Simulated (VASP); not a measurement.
# KNbTe3 (P1) in VASP: single point with PBEsol

Aim: the single point of KNbTe3 with PBEsol.

Everything below comes from runs of VASP 6.6.1. Logs are shortened: lines on timing, memory, paths and dates and some standing lists are left out, and cuts for length are marked.

## 1. The cell of the first run

The typed cell holds 5 atoms: a = 5.330 Å, b = 5.330 Å, c = 5.746 Å, α = 90.00°, β = 90.00°, γ = 90.00°.

## 2. Single point, PBEsol (atoms displaced along a vibrational mode)

Input file INCAR:

```
SYSTEM = KNbTe3
ALGO = Normal
EDIFF = 1E-7
ENCUT = 520
GGA = PS
ISIF = 2
ISMEAR = 1
LASPH = .True.
LCHARG = .True.
LELF = .True.
LREAL = .False.
LVHAR = .True.
LWAVE = .False.
NBANDS = 28
NELM = 100
PREC = Accurate
SIGMA = 0.2
```

Input file KPOINTS:

```
k-points
0
Gamma
  8 8 6
  0 0 0
```

Input file POSCAR:

```
KNbTe3
1.0
    5.3301322801      0.0000000000      0.0000000000
    0.0000000000      5.3301322801      0.0000000000
    0.0000000000      0.0000000000      5.7464809201
K Nb Te
1 1 3
Direct
    0.0006714758      0.0005275853      0.9739566419
    0.5155081964      0.5121849443      0.6207267581
    0.5093179565      0.5073212112      0.0601097892
    0.4740463642      0.0040372246      0.4936034054
    0.0051383142      0.4796079700      0.4936034054
```

Potentials or basis: VASP PAW PBE potentials, release 64 (K_sv, Nb_sv, Te).

Started as:

```sh
cat potpaw_PBE.64/K_sv/POTCAR potpaw_PBE.64/Nb_sv/POTCAR potpaw_PBE.64/Te/POTCAR > POTCAR
mpirun -np 1 vasp_std > vasp.out
```

OUTCAR:

```text
SYSTEM = KNbTe3
   EDIFF = 1E-7
   ENCUT = 520
   GGA = PS
   ISIF = 2
   ISMEAR = 1
   LASPH = .True.
   LREAL = .False.
   NELM = 100
   PREC = Accurate

 ion  position               nearest neighbor table
   1  0.001  0.001  0.974-   4 3.74   3 3.74
   2  0.516  0.512  0.621-   3 2.53   5 2.72   4 2.73   4 2.81   5 2.82   3 3.22
   3  0.509  0.507  0.060-   2 2.53   2 3.22   5 3.63   4 3.64   4 3.67   5 3.67   1 3.74
   4  0.474  0.004  0.494-   2 2.73   2 2.81   5 3.56   3 3.64   3 3.67   1 3.74
   5  0.005  0.480  0.494-   2 2.72   2 2.82   4 3.56   3 3.63   3 3.67

  LATTYP: Found a simple tetragonal cell.
 ALAT       =     5.3301322801
 C/A-ratio  =     1.0781122528

  Lattice vectors:

 A1 = (   5.3301322801,   0.0000000000,   0.0000000000)
 A2 = (   0.0000000000,   5.3301322801,   0.0000000000)
 A3 = (   0.0000000000,   0.0000000000,   5.7464809201)

Analysis of symmetry for initial positions (statically):
=====================================================================
 Subroutine PRICEL returns:
 Original cell was already a primitive cell.

 Routine SETGRP: Setting up the symmetry group for a
 simple tetragonal supercell.

 Subroutine GETGRP returns: Found  1 space group operations
 (whereof  1 operations were pure point group operations)
 out of a pool of 16 trial point group operations.

The static configuration has the point symmetry C_1 .

Analysis of symmetry for dynamics (positions and initial velocities):
=====================================================================
 Subroutine PRICEL returns:
 Original cell was already a primitive cell.

 Routine SETGRP: Setting up the symmetry group for a
 simple tetragonal supercell.

 Subroutine GETGRP returns: Found  1 space group operations
 (whereof  1 operations were pure point group operations)
 out of a pool of 16 trial point group operations.

The dynamic configuration has the point symmetry C_1 .

 Subroutine INISYM returns: Found  1 space group operations
 (whereof  1 operations are pure point group operations),
 and found     1 'primitive' translations

----------------------------------------------------------------------------------------

                                     Primitive cell

  volume of cell :     163.2593

  direct lattice vectors                    reciprocal lattice vectors
     5.330132280  0.000000000  0.000000000     0.187612605  0.000000000  0.000000000
     0.000000000  5.330132280  0.000000000     0.000000000  0.187612605  0.000000000
     0.000000000  0.000000000  5.746480920     0.000000000  0.000000000  0.174019546

  length of vectors
     5.330132280  5.330132280  5.746480920     0.187612605  0.187612605  0.174019546

  position of ions in fractional coordinates (direct lattice)
     0.000671476  0.000527585  0.973956642
     0.515508196  0.512184944  0.620726758
     0.509317956  0.507321211  0.060109789
     0.474046364  0.004037225  0.493603405
     0.005138314  0.479607970  0.493603405

  ion indices of the primitive-cell ions
   primitive index   ion index
                 1           1
                 2           2
                 3           3
                 4           4
                 5           5

----------------------------------------------------------------------------------------

 KPOINTS: k-points

Automatic generation of k-mesh.
 Grid dimensions read from file:
 generate k-points for:    8    8    6

 Generating k-lattice:

  Cartesian coordinates                     Fractional coordinates (reciprocal lattice)
     0.023451576  0.000000000  0.000000000     0.125000000  0.000000000  0.000000000
     0.000000000  0.023451576  0.000000000     0.000000000  0.125000000  0.000000000
     0.000000000  0.000000000  0.029003258     0.000000000  0.000000000  0.166666667

  Length of vectors
     0.023451576  0.023451576  0.029003258

  Shift w.r.t. Gamma in fractional coordinates (k-lattice)
     0.000000000  0.000000000  0.000000000

 Subroutine IBZKPT returns following result:
 ===========================================

 Found    196 irreducible k-points:

 Following reciprocal coordinates:
            Coordinates               Weight
  0.000000  0.000000  0.000000      1.000000
  0.125000  0.000000  0.000000      2.000000
  0.000000  0.125000  0.000000      2.000000
  0.250000  0.000000  0.000000      2.000000
  0.000000  0.250000  0.000000      2.000000
  0.375000  0.000000  0.000000      2.000000
[... 16 lines left out ...]
 -0.250000  0.250000  0.000000      2.000000
  0.375000  0.250000  0.000000      2.000000
 [... further k-points ...]
   k-points           NKPTS =    196   k-points in BZ     NKDIM =    196   number of bands    NBANDS=     28
   number of dos      NEDOS =    301   number of ions     NIONS =      5
   total plane-waves  NPLWV =  76800
   dimension x,y,z NGX =    40 NGY =   40 NGZ =   48
   dimension x,y,z NGXF=    80 NGYF=   80 NGZF=   96
   ions per type =               1   1   3
   NGX,Y,Z   is equivalent  to a cutoff of  12.48, 12.48, 13.89 a.u.
   NGXF,Y,Z  is equivalent  to a cutoff of  24.95, 24.95, 27.77 a.u.
 SYSTEM =  KNbTe3
   PREC   = accura    normal or accurate (medium, high low for compatibility)
   ISTART =      0    job   : 0-new  1-cont  2-samecut
   ICHARG =      2    charge: 1-file 2-atom 10-const
   ISPIN  =      1    spin polarized calculation?
   LNONCOLLINEAR =      F non collinear calculations
   LSORBIT =      F    spin-orbit coupling
   LASPH  =      T    aspherical Exc in radial PAW
   ENCUT  =  520.0 eV  38.22 Ry    6.18 a.u.   9.91  9.91 10.68*2*pi/ulx,y,z
   NELM   =    100;   NELMIN=  2; NELMDL= -5     # of ELM steps
   EDIFF  = 0.1E-06   stopping-criterion for ELM
   LREAL  =      F    real-space projection
   EDIFFG = 0.1E-05   stopping-criterion for IOM
   NSW    =      0    number of steps for IOM
   IBRION =     -1    ionic relax: 0-MD 1-quasi-New 2-CG
   NFREE  =      0    steps in history (QN), initial steepest desc. (CG)
   ISIF   =      2    stress and relaxation
   ISYM   =      2    0-nonsym 1-usesym 2-fastsym
   POTIM  = 0.5000    time-step for ionic-motion
   TEBEG  =    0.0;   TEEND  =   0.0 temperature during run
   PSTRESS=    0.0 pullay stress
   NELECT =      40.0000    total number of electrons
   NUPDOWN=      -1.0000    fix difference up-down
   EMIN   =  10.00;   EMAX   =-10.00  energy-range for DOS
   EFERMI =   0.00;   METHOD = LEGACY
   ISMEAR =     1;   SIGMA  =   0.20  broadening in eV -4-tet -1-fermi 0-gaus
   EFERMI_NEDOS =   21; number of points for ismear=-14 and -15
   IALGO  =     38    algorithm
   IMIX   =      4    mixing-type and parameters
     AMIX     =   0.40;   BMIX     =  1.00
     AMIX_MAG =   1.60;   BMIX_MAG =  1.00
  volume/ion in A,a.u.               =      32.65       220.35
  Fermi-wavevector in a.u.,A,eV,Ry     =   1.024398  1.935832 14.277843  1.049392
  Thomas-Fermi vector in A             =   2.158183
   LORBIT       =      0    0 simple, 1 ext, 2 COOP (PROOUT), +10 PAW based schemes
   GGA     = PS    functional components
   LHFCALC =     F    Hartree Fock is set to
   AEXX    =    0.0000 exact exchange contribution
   IVDW    =     0    specifies the selected vdW correction
   LEPSILON=     F    determine dielectric tensor
   LRPA    =     F    only Hartree local field effects (RPA)
 non-spin polarized calculation
 Methfessel and Paxton  Order N= 1 SIGMA  =   0.20
  energy-cutoff  :      520.00
  volume of cell :      163.26
 maximum number of plane-waves:      4416
   NGX = 19   NGY = 19   NGZ = 21

 number of electron      39.9999999 magnetization

 Free energy of the ion-electron system (eV)
  ---------------------------------------------------
  ext. energy  EPLUGINS =         0.00000000
  ---------------------------------------------------
  free energy    TOTEN  =       -24.51499948 eV

  energy without entropy =      -24.51281632  energy(sigma->0) =      -24.51427176

 E-fermi :   4.9056     XC(G=0):  -9.0135

 val. band max:        4.9006614762   @ k =   0.2500   0.0000   0.0000
 cond. band min:       4.9059596403   @ k =   0.0000   0.1250   0.3333
 fundamental gap:      0.0052981642
 Fermi energy:         4.9055579178

 k-point     1 :       0.0000    0.0000    0.0000
  band No.  band energies     occupation
      1     -50.8477      2.00000
      2     -27.0255      2.00000
      3     -26.9390      2.00000
      4     -26.9296      2.00000
      5     -25.5975      2.00000
      6      -9.1624      2.00000
[... 20 lines left out ...]
     27       8.1521     -0.00000
     28       8.3566     -0.00000

 k-point     2 :       0.1250    0.0000    0.0000
  band No.  band energies     occupation
      1     -50.8477      2.00000
      2     -27.0255      2.00000
      3     -26.9392      2.00000
      4     -26.9297      2.00000
      5     -25.5975      2.00000
      6      -9.1660      2.00000
[... 20 lines left out ...]
     27       8.2964     -0.00000
     28       8.6050     -0.00000

 k-point     3 :       0.0000    0.1250    0.0000
  band No.  band energies     occupation
      1     -50.8477      2.00000
      2     -27.0255      2.00000
      3     -26.9390      2.00000
      4     -26.9298      2.00000
      5     -25.5975      2.00000
      6      -9.1658      2.00000
[... 20 lines left out ...]
     27       8.2931     -0.00000
     28       8.6131     -0.00000

 k-point     4 :       0.2500    0.0000    0.0000
  band No.  band energies     occupation
      1     -50.8477      2.00000
      2     -27.0257      2.00000
      3     -26.9396      2.00000
      4     -26.9297      2.00000
      5     -25.5974      2.00000
      6      -9.1791      2.00000
[... 578 lines left out ...]
     27       9.4023      0.00000
     28       9.4395      0.00000

 k-point    23 :      -0.2500    0.2500    0.0000
  band No.  band energies     occupation
      1     -50.8478      2.00000
      2     -27.0258      2.00000
      3     -26.9397      2.00000
      4     -26.9304      2.00000
      5     -25.5973      2.00000
      6      -9.1767      2.00000
[... 20 lines left out ...]
     27       9.3272      0.00000
     28       9.7078      0.00000

 k-point    24 :       0.3750    0.2500    0.0000
  band No.  band energies     occupation
      1     -50.8478      2.00000
      2     -27.0259      2.00000
      3     -26.9401      2.00000
      4     -26.9304      2.00000
      5     -25.5972      2.00000
      6      -9.1848      2.00000
[... 20 lines left out ...]
     27       9.4803      0.00000
     28       9.8983      0.00000

 [... further k-points ...]
[... 5 lines left out ...]
  --------------------------------------------------------------------------------------
  -------------------------------------------------------------------------------------
  Total       -0.0399961     -0.1380018      0.0017955     -0.0175359      0.1328726      0.1679895
  in kB       -0.3925093     -1.3543079      0.0176207     -0.1720916      1.3039715      1.6485982
  external PRESSURE =      -0.5763988 kB  Pullay stress =       0.0000000 kB

 VOLUME and BASIS-vectors are now :
 -----------------------------------------------------------------------------
  energy-cutoff  :      520.00
  volume of cell :      163.26
      direct lattice vectors                 reciprocal lattice vectors
     5.330132280  0.000000000  0.000000000     0.187612605  0.000000000  0.000000000
     0.000000000  5.330132280  0.000000000     0.000000000  0.187612605  0.000000000
     0.000000000  0.000000000  5.746480920     0.000000000  0.000000000  0.174019546

 POSITION                                       TOTAL-FORCE (eV/Angst)
 -----------------------------------------------------------------------------------
      0.00358      0.00281      5.59682         0.000158      0.000384      0.012536
      2.74773      2.73001      3.56699         0.033744      0.024830     -0.023148
      2.71473      2.70409      0.34542         0.016898      0.014838      0.030110
      2.52673      0.02152      2.83648        -0.053858     -0.003266     -0.014909
      0.02739      2.55637      2.83648         0.003058     -0.036786     -0.004590
 -----------------------------------------------------------------------------------
    total drift:                               -0.000037     -0.000103     -0.000320

  FREE ENERGIE OF THE ION-ELECTRON SYSTEM (eV)
  ---------------------------------------------------
  free  energy   TOTEN  =       -24.5149994827 eV

  energy  without entropy=      -24.5128163195  energy(sigma->0) =      -24.51427176
```

It took 6.8 min on 1 thread of Intel Xeon 6975P-C (Granite Rapids), shared host; peak memory 0.92 GiB.

Results:

| Property | Result |
| --- | --- |
| Free energy | -24.5150 eV |
| Pressure | -0.1 GPa |
| Largest force | 0.056 eV/Å |
| Band gap on the k mesh | zero (bands 20 and 21 overlap by 1.10 eV) |

Forces in eV/Å, atoms in the order of the input:
```
K    0.000  0.000  0.013
Nb   0.034  0.025 -0.023
Te   0.017  0.015  0.030
Te  -0.054 -0.003 -0.015
Te   0.003 -0.037 -0.005
```

Caveat: the cell differs from its parent crystal (atoms displaced along a vibrational mode); the PAW data sets were made with another functional, which shifts forces and pressure a little; spin-orbit coupling is left out, which moves the levels of the heavy elements.
